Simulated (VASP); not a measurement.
OSZICAR of a VASP run on CsCl:

**OSZICAR**
```
       N       E                     dE             d eps       ncg     rms          rms(c)
DAV:   1     0.589180471048E+03    0.58918E+03   -0.20006E+04   692   0.103E+03
DAV:   2     0.815594362347E+02   -0.50762E+03   -0.49712E+03  1004   0.232E+02
DAV:   3    -0.243236215467E+02   -0.10588E+03   -0.10564E+03   786   0.113E+02
DAV:   4    -0.281000860516E+02   -0.37765E+01   -0.37716E+01   792   0.272E+01
DAV:   5    -0.282007374931E+02   -0.10065E+00   -0.10064E+00   920   0.394E+00    0.484E+00
DAV:   6    -0.262088663477E+02    0.19919E+01   -0.40328E+00   786   0.609E+00    0.370E+00
DAV:   7    -0.259128506473E+02    0.29602E+00   -0.94265E-01   936   0.294E+00    0.265E+00
DAV:   8    -0.257742083856E+02    0.13864E+00   -0.10733E-01   800   0.177E+00    0.511E-01
DAV:   9    -0.257304539187E+02    0.43754E-01   -0.12694E-01   848   0.115E+00    0.330E-01
DAV:  10    -0.257178391238E+02    0.12615E-01   -0.18671E-02   792   0.625E-01    0.220E-01
DAV:  11    -0.257124933500E+02    0.53458E-02   -0.14686E-02   792   0.413E-01    0.789E-02
DAV:  12    -0.257139144901E+02   -0.14211E-02   -0.22434E-03   856   0.191E-01    0.630E-02
DAV:  13    -0.257153933793E+02   -0.14789E-02   -0.10128E-03   780   0.111E-01    0.381E-02
DAV:  14    -0.257161098051E+02   -0.71643E-03   -0.36383E-04   744   0.563E-02    0.191E-02
DAV:  15    -0.257173926195E+02   -0.12828E-02   -0.15406E-04   666   0.523E-02    0.845E-03
DAV:  16    -0.257179516723E+02   -0.55905E-03   -0.10999E-04   718   0.356E-02    0.846E-03
DAV:  17    -0.257181290487E+02   -0.17738E-03   -0.15588E-05   552   0.141E-02    0.367E-03
DAV:  18    -0.257182432463E+02   -0.11420E-03   -0.98640E-06   550   0.946E-03    0.216E-03
DAV:  19    -0.257183223003E+02   -0.79054E-04   -0.55771E-06   524   0.602E-03    0.187E-03
DAV:  20    -0.257183912117E+02   -0.68911E-04   -0.47947E-06   524   0.492E-03    0.117E-03
DAV:  21    -0.257184245333E+02   -0.33322E-04   -0.25673E-06   514   0.340E-03    0.550E-04
DAV:  22    -0.257184350124E+02   -0.10479E-04   -0.78202E-07   480   0.222E-03    0.388E-04
DAV:  23    -0.257184370090E+02   -0.19966E-05   -0.31390E-07   492   0.130E-03
   1 F= -.25718437E+02 E0= -.25718437E+02  d E =-.257184E+02
       N       E                     dE             d eps       ncg     rms          rms(c)
DAV:   1    -0.257190235648E+02   -0.58855E-03   -0.85792E-02   768   0.113E+00    0.104E-01
DAV:   2    -0.257192989471E+02   -0.27538E-03   -0.30250E-03   780   0.232E-01    0.427E-02
DAV:   3    -0.257192857458E+02    0.13201E-04   -0.42528E-05   666   0.313E-02    0.283E-02
DAV:   4    -0.257192778083E+02    0.79376E-05   -0.81004E-05   696   0.349E-02
   2 F= -.25719278E+02 E0= -.25719278E+02  d E =-.840799E-03
       N       E                     dE             d eps       ncg     rms          rms(c)
DAV:   1    -0.257191576939E+02    0.12805E-03   -0.77423E-01   766   0.340E+00    0.308E-01
DAV:   2    -0.257216277505E+02   -0.24701E-02   -0.27045E-02   768   0.698E-01    0.130E-01
DAV:   3    -0.257215074708E+02    0.12028E-03   -0.38341E-04   804   0.936E-02    0.869E-02
DAV:   4    -0.257214296602E+02    0.77811E-04   -0.67059E-04   768   0.994E-02    0.456E-02
DAV:   5    -0.257214368504E+02   -0.71903E-05   -0.89678E-05   724   0.383E-02
   3 F= -.25721437E+02 E0= -.25721437E+02  d E =-.299984E-02
       N       E                     dE             d eps       ncg     rms          rms(c)
DAV:   1    -0.257148793599E+02    0.65503E-02   -0.30808E+00   702   0.679E+00    0.618E-01
DAV:   2    -0.257249033477E+02   -0.10024E-01   -0.11005E-01   762   0.140E+00    0.264E-01
DAV:   3    -0.257244192636E+02    0.48408E-03   -0.15462E-03   804   0.188E-01    0.178E-01
DAV:   4    -0.257240954625E+02    0.32380E-03   -0.24087E-03   768   0.189E-01    0.941E-02
DAV:   5    -0.257241249175E+02   -0.29455E-04   -0.32338E-04   780   0.732E-02    0.421E-02
DAV:   6    -0.257241354972E+02   -0.10580E-04   -0.30645E-05   630   0.218E-02    0.407E-02
DAV:   7    -0.257241340817E+02    0.14155E-05   -0.55612E-05   624   0.332E-02
   4 F= -.25724134E+02 E0= -.25724134E+02  d E =-.569707E-02
```

Problem. Which electronic solver shows in the log?

Solution. It is blocked Davidson (ALGO = Normal, or the opening steps of other solvers). The INCAR had ALGO = Normal.

Problem. Can the final energy be trusted as converged?

Solution. Self-consistency was reached. It stopped with EDIFF = 1E-5, NELM = 100, NSW = 50 and EDIFFG = -0.03 after 4 ionic steps (PBE GGA, plane waves, VASP's PBE PAW potentials (set 64)).

The cell is a thin slab with vacuum, built from CsCl (CsCl type): (110) face.
